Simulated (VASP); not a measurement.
A convergence study with VASP on ZnTe (zinc blende): a few settings are varied, all else stays as given below, so the limit is that of these other settings.

```
ZnTe
1.0
    0.00000     3.05000     3.05000
    3.05000     0.00000     3.05000
    3.05000     3.05000     0.00000
Zn Te
1 1
Direct
  0.00000   0.00000   0.00000
  0.25000   0.25000   0.25000
```

The numbers are results of PBE GGA, VASP's PBE PAW potentials (set 64) (plane waves; VASP), not measurements. The last row used: 550 eV cut-off, 14×14×14 Γ-centred mesh, second-order Methfessel-Paxton smearing of 0.40 eV, potentials Zn Te.

Unless said otherwise, spin-orbit coupling is left out, though it shifts the bands of the heavy elements here. Gaps are read on the run's mesh, which can miss a band edge.

| setting | E (eV/atom) | pressure (GPa) | gap on the mesh (eV) | irreducible k-points |
|---|---|---|---|---|
| ISMEAR = -1, SIGMA = 0.01, 4×4×4 mesh | -2.5434 | 2.29 | 1.244 | 8 |
| ISMEAR = -1, SIGMA = 0.2, 4×4×4 mesh | (withheld) | (withheld) | 1.244 | 8 |
| ISMEAR = 0, SIGMA = 0.01, 4×4×4 mesh | -2.5434 | 2.29 | 1.244 | 8 |
| ISMEAR = 0, SIGMA = 0.2, 4×4×4 mesh | -2.5434 | 2.29 | 1.244 | 8 |
| ISMEAR = 1, SIGMA = 0.01, 4×4×4 mesh | -2.5434 | 2.29 | 1.244 | 8 |
| ISMEAR = 1, SIGMA = 0.2, 4×4×4 mesh | -2.5433 | 2.29 | 1.244 | 8 |
| ISMEAR = 2, SIGMA = 0.01, 4×4×4 mesh | -2.5434 | 2.29 | 1.244 | 8 |
| ISMEAR = 2, SIGMA = 0.2, 4×4×4 mesh | -2.5432 | 2.29 | 1.244 | 8 |
| ISMEAR = -1, SIGMA = 0.05, 8×8×8 mesh | -2.5870 | 1.92 | 1.255 | 29 |
| ISMEAR = -1, SIGMA = 0.2, 8×8×8 mesh | -2.5865 | 1.93 | 1.255 | 29 |
| ISMEAR = 0, SIGMA = 0.05, 8×8×8 mesh | -2.5870 | 1.92 | 1.255 | 29 |
| ISMEAR = 0, SIGMA = 0.2, 8×8×8 mesh | -2.5870 | 1.92 | 1.255 | 29 |
| ISMEAR = 1, SIGMA = 0.05, 8×8×8 mesh | -2.5870 | 1.92 | 1.255 | 29 |
| ISMEAR = 1, SIGMA = 0.2, 8×8×8 mesh | -2.5870 | 1.91 | 1.255 | 29 |
| ISMEAR = 2, SIGMA = 0.05, 8×8×8 mesh | -2.5870 | 1.92 | 1.255 | 29 |
| ISMEAR = 2, SIGMA = 0.2, 8×8×8 mesh | -2.5870 | 1.91 | 1.255 | 29 |
| ISMEAR = -1, SIGMA = 0.05, 14×14×14 mesh | -2.5876 | 1.92 | 1.256 | 104 |
| ISMEAR = -1, SIGMA = 0.4, 14×14×14 mesh | -2.5735 | 2.08 | 1.259 | 104 |
| ISMEAR = 0, SIGMA = 0.05, 14×14×14 mesh | -2.5876 | 1.92 | 1.256 | 104 |
| ISMEAR = 0, SIGMA = 0.4, 14×14×14 mesh | -2.5876 | 1.92 | 1.256 | 104 |
| ISMEAR = 1, SIGMA = 0.05, 14×14×14 mesh | -2.5876 | 1.92 | 1.256 | 104 |
| ISMEAR = 1, SIGMA = 0.4, 14×14×14 mesh | -2.5876 | 1.90 | 1.256 | 104 |
| ISMEAR = 2, SIGMA = 0.05, 14×14×14 mesh | -2.5876 | 1.92 | 1.256 | 104 |
| ISMEAR = 2, SIGMA = 0.4, 14×14×14 mesh | (withheld) | 1.91 | 1.256 | 104 |

Question: Some entries are withheld; supply them.

Answer: 
- ISMEAR = 2, SIGMA = 0.4, 14×14×14 mesh, E (eV/atom): -2.5875
- ISMEAR = -1, SIGMA = 0.2, 4×4×4 mesh, E (eV/atom): -2.5424
- ISMEAR = -1, SIGMA = 0.2, 4×4×4 mesh, pressure (GPa): 2.33

Left out are rungs that failed or repeat a setting and relaxations that didn't move; long series are thinned to 24 rows.

The compound is ZnTe in the zinc blende structure. The cell was not relaxed at this level.
